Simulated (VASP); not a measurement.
# SiGeH2 in VASP: further runs

One slab, SiGeH2, is run at these levels: PBE+D3(BJ); tasks: single point.

Program: VASP 6.6.1. These are calculated values, not measurements. Logs are shortened: lines on timing, memory, paths and dates and some standing lists are left out, and cuts for length are marked.

## 1. The structure

The cell holds a slab with vacuum, 4 atoms: a = 3.948 Å, b = 3.948 Å, c = 32.000 Å, α = 90.00°, β = 90.00°, γ = 120.00°.

The cell was built by a generator and needn't be a form met in nature.

## 2. Single point, PBE+D3(BJ)

Input file INCAR:

```
ALGO = Normal ; DIPOL = 0.5 0.5 0.499
EDIFF = 1E-6 ; ENCUT = 520
GGA = PE ; IDIPOL = 3
ISIF = 2 ; ISMEAR = 0
IVDW = 12 ; LASPH = T
LCHARG = F ; LDIPOL = T
LREAL = F ; LWAVE = F
NBANDS = 18 ; NELM = 60
PREC = Accurate ; SIGMA = 0.02
```

Input file KPOINTS:

```
k-points
0
Gamma
  9 9 1
```

Input file POSCAR:

```
SiGeH2
1.0
    3.9484796461      0.0000000000      0.0000000000
   -1.9742398230      3.4194836798      0.0000000000
    0.0000000000      0.0000000000     32.0000000000
Si Ge H
1 1 2
Direct
    0.3333333333      0.6666666667      0.5110998063
    0.6666666667      0.3333333333      0.4882452125
    0.3333333333      0.6666666667      0.5579823057
    0.6666666667      0.3333333333      0.4398601757
```

Potentials or basis: VASP PAW PBE potentials, release 64 (Si, Ge_d, H).

Started as:

```console
> cat potpaw_PBE.64/Si/POTCAR potpaw_PBE.64/Ge_d/POTCAR potpaw_PBE.64/H/POTCAR > POTCAR
> mpirun -np 1 vasp_std > vasp.out
```

OUTCAR:

```text
EDIFF = 1E-6
   ENCUT = 520
   GGA = PE
   ISIF = 2
   ISMEAR = 0
   IVDW = 12
   LASPH = T
   LREAL = F
   NELM = 60
   PREC = Accurate
 IVDW          = 12

 ion  position               nearest neighbor table
   1  0.333  0.667  0.511-   3 1.50   2 2.39   2 2.39   2 2.39
   2  0.667  0.333  0.488-   4 1.55   1 2.39   1 2.39   1 2.39
   3  0.333  0.667  0.558-   1 1.50
   4  0.667  0.333  0.440-   2 1.55

  LATTYP: Found a hexagonal cell.
 ALAT       =     3.9484796461
 C/A-ratio  =     8.1043851984

  Lattice vectors:

 A1 = (   3.9484796461,   0.0000000000,   0.0000000000)
 A2 = (  -1.9742398230,   3.4194836798,   0.0000000000)
 A3 = (   0.0000000000,   0.0000000000,  32.0000000000)

Analysis of symmetry for initial positions (statically):
=====================================================================
 Subroutine PRICEL returns:
 Original cell was already a primitive cell.

 Routine SETGRP: Setting up the symmetry group for a
 hexagonal supercell.

 Subroutine GETGRP returns: Found  6 space group operations
 (whereof  6 operations were pure point group operations)
 out of a pool of 24 trial point group operations.

The static configuration has the point symmetry C_3v.

Analysis of symmetry for dynamics (positions and initial velocities):
=====================================================================
 Subroutine PRICEL returns:
 Original cell was already a primitive cell.

 Routine SETGRP: Setting up the symmetry group for a
 hexagonal supercell.

 Subroutine GETGRP returns: Found  6 space group operations
 (whereof  6 operations were pure point group operations)
 out of a pool of 24 trial point group operations.

The dynamic configuration has the point symmetry C_3v.

 Subroutine INISYM returns: Found  6 space group operations
 (whereof  6 operations are pure point group operations),
 and found     1 'primitive' translations

----------------------------------------------------------------------------------------

                                     Primitive cell

  volume of cell :     432.0564

  direct lattice vectors                    reciprocal lattice vectors
     3.948479646  0.000000000  0.000000000     0.253262037  0.146220905  0.000000000
[... 81 lines left out ...]
   IBRION =     -1    ionic relax: 0-MD 1-quasi-New 2-CG
   NFREE  =      0    steps in history (QN), initial steepest desc. (CG)
   ISIF   =      2    stress and relaxation
   ISYM   =      2    0-nonsym 1-usesym 2-fastsym
   POTIM  = 0.5000    time-step for ionic-motion
   TEBEG  =    0.0;   TEEND  =   0.0 temperature during run
   PSTRESS=    0.0 pullay stress
   NELECT =      20.0000    total number of electrons
   NUPDOWN=      -1.0000    fix difference up-down
   EMIN   =  10.00;   EMAX   =-10.00  energy-range for DOS
   EFERMI =   0.00;   METHOD = LEGACY
   ISMEAR =     0;   SIGMA  =   0.02  broadening in eV -4-tet -1-fermi 0-gaus
   EFERMI_NEDOS =   21; number of points for ismear=-14 and -15
   IALGO  =     38    algorithm
   IMIX   =      4    mixing-type and parameters
     AMIX     =   0.40;   BMIX     =  1.00
     AMIX_MAG =   1.60;   BMIX_MAG =  1.00
  volume/ion in A,a.u.               =     108.01       728.92
  Fermi-wavevector in a.u.,A,eV,Ry     =   0.587811  1.110803  4.701116  0.345522
  Thomas-Fermi vector in A             =   1.634831
   LORBIT       =      0    0 simple, 1 ext, 2 COOP (PROOUT), +10 PAW based schemes
   GGA     = PE    functional components
   LHFCALC =     F    Hartree Fock is set to
   AEXX    =    0.0000 exact exchange contribution
   IVDW    =    12    specifies the selected vdW correction
   LEPSILON=     F    determine dielectric tensor
   LRPA    =     F    only Hartree local field effects (RPA)
 non-spin polarized calculation
 Gauss-broadening in eV      SIGMA  =   0.02
  energy-cutoff  :      520.00
  volume of cell :      432.06
 maximum number of plane-waves:     11753
 NGX is ok and might be reduce to    30
   NGX = 15   NGY = 15   NGZ =119

 dipolmoment           0.000000      0.000000      0.001701 electrons x Angstroem

 number of electron      20.0000016 magnetization

 dipolmoment           0.000000      0.000000     -0.001874 electrons x Angstroem

 Free energy of the ion-electron system (eV)
  ---------------------------------------------------
  ext. energy  EPLUGINS =         0.00000000
  ---------------------------------------------------
  free energy    TOTEN  =       -16.42633248 eV

  energy without entropy =      -16.42633248  energy(sigma->0) =      -16.42633248

 E-fermi :  -3.8671     XC(G=0):  -1.5760

 val. band max:       -3.9729395188   @ k =   0.0000   0.0000   0.0000
 cond. band min:      -2.0824985457   @ k =   0.0000   0.0000   0.0000
 fundamental gap:      1.8904409731
 Fermi energy:        -3.8670870681

 k-point     1 :       0.0000    0.0000    0.0000
  band No.  band energies     occupation
      1     -27.6272      2.00000
      2     -27.6180      2.00000
      3     -27.6180      2.00000
      4     -27.5734      2.00000
      5     -27.5734      2.00000
      6     -14.8050      2.00000
[... 229 lines left out ...]
      5     -27.5751      2.00000
      6     -12.3322      2.00000
[... 10 lines left out ...]
     17       4.1365      0.00000
     18       4.1502      0.00000

------------------------ aborting loop because EDIFF is reached ----------------------------------------

 vacuum level on the upper side and lower side of the slab       (xc-potential included)        -0.019         0.006

 Edisp (eV)   -0.35039

 E8    (eV) :    -0.1465

  FORCE on cell =-STRESS in cart. coord.  units (eV):
  Direction    XX          YY          ZZ          XY          YZ          ZX
  --------------------------------------------------------------------------------------
  -------------------------------------------------------------------------------------
  Total      -0.06023    -0.06023    -0.09903    -0.00000     0.00000     0.00000
  in kB      -0.22336    -0.22336    -0.36721    -0.00000     0.00000     0.00000
  external pressure =       -0.27 kB  Pullay stress =        0.00 kB

 VOLUME and BASIS-vectors are now :
 -----------------------------------------------------------------------------
  energy-cutoff  :      520.00
  volume of cell :      432.06
      direct lattice vectors                 reciprocal lattice vectors
     3.948479646  0.000000000  0.000000000     0.253262037  0.146220905  0.000000000
    -1.974239823  3.419483680  0.000000000     0.000000000  0.292441811  0.000000000
     0.000000000  0.000000000 32.000000000     0.000000000  0.000000000  0.031250000

 POSITION                                       TOTAL-FORCE (eV/Angst)
 -----------------------------------------------------------------------------------
     -0.00000      2.27966     16.35519         0.000000     -0.000000      0.002226
      1.97424      1.13983     15.62385        -0.000000      0.000000     -0.019051
     -0.00000      2.27966     17.85543         0.000000      0.000000     -0.011964
      1.97424      1.13983     14.07553         0.000000      0.000000      0.028788
 -----------------------------------------------------------------------------------
    total drift:                               -0.000000      0.000000      0.002969

  FREE ENERGIE OF THE ION-ELECTRON SYSTEM (eV)
  ---------------------------------------------------
  free  energy   TOTEN  =       -16.7767210995 eV

  energy  without entropy=      -16.7767210995  energy(sigma->0) =      -16.77672110

 vacuum level on the upper side and lower side of the slab         1.020         1.045
```

Run time: 2.4 min. Hardware: 1 thread of Intel Xeon Platinum 8375C at 2.90GHz (Ice Lake), shared host; peak memory 0.55 GiB.

What came out:

```yaml
Free_energy: -16.7767 eV
Largest_force: 0.029 eV/Å
Band_gap_on_the_k_mesh: 1.89 eV, direct
Dispersion_energy_per_atom: -0.088 eV
```

Forces on the atoms (eV/Å):
```
Si   0.000  0.000  0.002
Ge   0.000  0.000 -0.019
H    0.000  0.000 -0.012
H    0.000  0.000  0.029
```

Levels at points of the mesh, in eV from the valence-band top:
```csv
k point,band 8,band 9,band 10,band 11,band 12,band 13
"(0.00, 0.00, 0.00)",-2.53,0.00,0.00,1.89,3.89,4.05
```

PBE gaps usually lie below the measured ones, often by a third to a half.

## 3. Single point, PBE+D3(BJ)

Input file INCAR:

```
PREC = Accurate
ENCUT = 520
EDIFF = 1E-7
ISMEAR = 0
SIGMA = 0.02
LREAL = F
LASPH = T
NELM = 100
ALGO = Normal
ISIF = 2
LWAVE = F
LCHARG = F
LDIPOL = T
IDIPOL = 3
DIPOL = 0.5 0.5 0.499
GGA = PE
IVDW = 12
NBANDS = 18
```

Input file KPOINTS:

```
regular mesh
0
Gamma
  9 9 1
```

Input file POSCAR:

```
SiGeH2
1.0
    3.9492866685      0.0000000000      0.0000000000
   -1.9746433342      3.4201825817      0.0000000000
    0.0000000000      0.0000000000     32.0000000000
Si Ge H
1 1 2
Direct
    0.3333333333      0.6666666667      0.5110705701
    0.6666666667      0.3333333333      0.4882746688
    0.3333333333      0.6666666667      0.5579537713
    0.6666666667      0.3333333333      0.4398884899
```

Potentials or basis: VASP PAW PBE potentials, release 64 (Si, Ge_d, H).

Started as:

```console
> cat potpaw_PBE.64/Si/POTCAR potpaw_PBE.64/Ge_d/POTCAR potpaw_PBE.64/H/POTCAR > POTCAR
> mpirun -np 1 vasp_std > vasp.out
```

Wall time 2.8 min (1 thread of Intel Xeon Platinum 8375C at 2.90GHz (Ice Lake), shared host); peak memory 0.55 GiB.

Results (log left out):

```yaml
Free_energy: -16.7767 eV
Largest_force: 0.030 eV/Å
Band_gap_on_the_k_mesh: 1.89 eV, direct
Dispersion_energy_per_atom: -0.088 eV
```

Forces in eV/Å, atoms in the order of the input:
```
Si   0.000  0.000  0.013
Ge   0.000  0.000 -0.030
H    0.000  0.000 -0.011
H    0.000  0.000  0.028
```

Levels at points of the mesh, in eV from the valence-band top:
```csv
k point,band 7,band 8,band 9,band 10,band 11,band 12,band 13,band 14
"(0.00, 0.00, 0.00)",-5.99,-2.52,0.00,0.00,1.89,3.90,4.05,4.05
```
